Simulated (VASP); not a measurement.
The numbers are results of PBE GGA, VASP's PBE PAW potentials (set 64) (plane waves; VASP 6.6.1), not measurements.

The input files of a VASP run:

### POSCAR
```
WC
1
    1.4331728639    -2.5329880520     0.0000000000
    1.4331728639     2.5329880520     0.0000000000
    0.0000000000     0.0000000000     2.8483751412
W C
1 1
Direct
  0.0000000000   0.0000000000   0.0000000000
  0.3333330000   0.6666670000   0.5000000000
```

INCAR:
```
SYSTEM = WC
PREC = Accurate
ENCUT = 600
EDIFF = 1E-7
NELM = 100
ALGO = Normal
LREAL = .FALSE.
LASPH = .TRUE.
ISMEAR = 1
SIGMA = 0.1
GGA = PE
LMAXMIX = 6
LWAVE = .FALSE.
LCHARG = .FALSE.
ISIF = 2
```

File KPOINTS:
```
Automatic mesh
0
Gamma
14 14 12
0 0 0
```

POTCAR, in this order: W_sv C (PBE.64 set). Program: vasp_std.

What VASP printed:

File OUTCAR:
```
 ion  position               nearest neighbor table
   1  0.000  0.000  0.000-   2 2.19   2 2.19   2 2.19   2 2.19   2 2.21   2 2.21
   2  0.333  0.667  0.500-   1 2.19   1 2.19   1 2.19   1 2.19   1 2.21   1 2.21
  LATTYP: Found a base centered orthorhombic cell.
 ALAT       =     2.8663457278
 B/A-ratio  =     1.7673988364
 C/A-ratio  =     0.9937304888
 Subroutine PRICEL returns:
 Original cell was already a primitive cell.
 Subroutine GETGRP returns: Found  4 space group operations
The static configuration has the point symmetry C_2v.
The dynamic configuration has the point symmetry C_2v.
 Subroutine INISYM returns: Found  4 space group operations
 Subroutine IBZKPT returns following result:
 Found    399 irreducible k-points:

 Following reciprocal coordinates:
            Coordinates               Weight
  0.000000  0.000000  0.000000      1.000000
  0.071429  0.000000  0.000000      4.000000
  0.142857  0.000000  0.000000      4.000000
  0.214286  0.000000  0.000000      4.000000
  0.285714 -0.000000  0.000000      4.000000
  0.357143 -0.000000  0.000000      4.000000
  0.428571  0.000000  0.000000      4.000000
  0.500000  0.000000  0.000000      2.000000
  0.071429  0.071429  0.000000      2.000000
  0.142857  0.071429  0.000000      4.000000
  0.214286  0.071429  0.000000      4.000000
  0.285714  0.071429  0.000000      4.000000
  0.357143  0.071429  0.000000      4.000000
  0.428571  0.071429  0.000000      4.000000
  0.500000  0.071429  0.000000      4.000000
 -0.428571  0.071429  0.000000      4.000000
 -0.357143  0.071429  0.000000      4.000000
 -0.285714  0.071429  0.000000      4.000000
 -0.214286  0.071429  0.000000      4.000000
 -0.142857  0.071429  0.000000      4.000000
 -0.071429  0.071429  0.000000      2.000000
  0.142857  0.142857  0.000000      2.000000
...
```

OSZICAR:
```
       N       E                     dE             d eps       ncg     rms          rms(c)
DAV:   1     0.121068392871E+03    0.12107E+03   -0.10696E+04 10374   0.170E+03
DAV:   2    -0.210855511998E+02   -0.14215E+03   -0.13852E+03 11774   0.408E+02
DAV:   3    -0.254508328493E+02   -0.43653E+01   -0.43199E+01 12726   0.645E+01
DAV:   4    -0.254964872700E+02   -0.45654E-01   -0.45622E-01 11349   0.690E+00
DAV:   5    -0.254968469610E+02   -0.35969E-03   -0.35968E-03 12329   0.647E-01    0.327E+01
DAV:   6    -0.225233863812E+02    0.29735E+01   -0.95064E+00 11734   0.318E+01    0.876E+00
DAV:   7    -0.224580779714E+02    0.65308E-01   -0.41827E-01 10829   0.582E+00    0.622E+00
DAV:   8    -0.224317108785E+02    0.26367E-01   -0.69095E-02 11489   0.254E+00    0.859E-01
DAV:   9    -0.224306954427E+02    0.10154E-02   -0.36265E-03 11124   0.487E-01    0.142E-01
DAV:  10    -0.224306455344E+02    0.49908E-04   -0.27323E-04 12019   0.227E-01    0.711E-02
DAV:  11    -0.224306431366E+02    0.23978E-05   -0.23001E-05 11229   0.453E-02    0.992E-03
DAV:  12    -0.224306419366E+02    0.12000E-05   -0.48241E-06 11379   0.212E-02    0.308E-03
DAV:  13    -0.224306419601E+02   -0.23495E-07   -0.99642E-08  6857   0.340E-03
   1 F= -.22430642E+02 E0= -.22430560E+02  d E =-.244860E-03
```

**OUTCAR**
```
------------------------ aborting loop because EDIFF is reached ----------------------------------------
  FORCE on cell =-STRESS in cart. coord.  units (eV):
  Direction    XX          YY          ZZ          XY          YZ          ZX
  --------------------------------------------------------------------------------------
  Total        1.9493123      0.5813366      0.5364038      0.0000000      0.0000000      0.0000000
  in kB      151.0195233     45.0380279     41.5569349      0.0000000      0.0000000      0.0000000
  external PRESSURE =      79.2048287 kB  Pullay stress =       0.0000000 kB
  volume of cell :       20.68
      direct lattice vectors                 reciprocal lattice vectors
     1.433172864 -2.532988052  0.000000000     0.348876268 -0.197395325  0.000000000
     1.433172864  2.532988052  0.000000000     0.348876268  0.197395325  0.000000000
     0.000000000  0.000000000  2.848375141     0.000000000  0.000000000  0.351077351
 POSITION                                       TOTAL-FORCE (eV/Angst)
 -----------------------------------------------------------------------------------
      0.00000      0.00000      0.00000         0.000000     -0.107083      0.000000
      1.43317      0.84433      1.42419         0.000000      0.107083      0.000000
 -----------------------------------------------------------------------------------
    total drift:                                0.000000      0.000011      0.000000
  FREE ENERGIE OF THE ION-ELECTRON SYSTEM (eV)
  ---------------------------------------------------
  free  energy   TOTEN  =       -22.4306419601 eV

  energy  without entropy=      -22.4303971005  energy(sigma->0) =      -22.43056034
```
(Selected blocks of OUTCAR.)

The compound is WC in the wc structure. This cell was strained or had an atom moved on purpose.
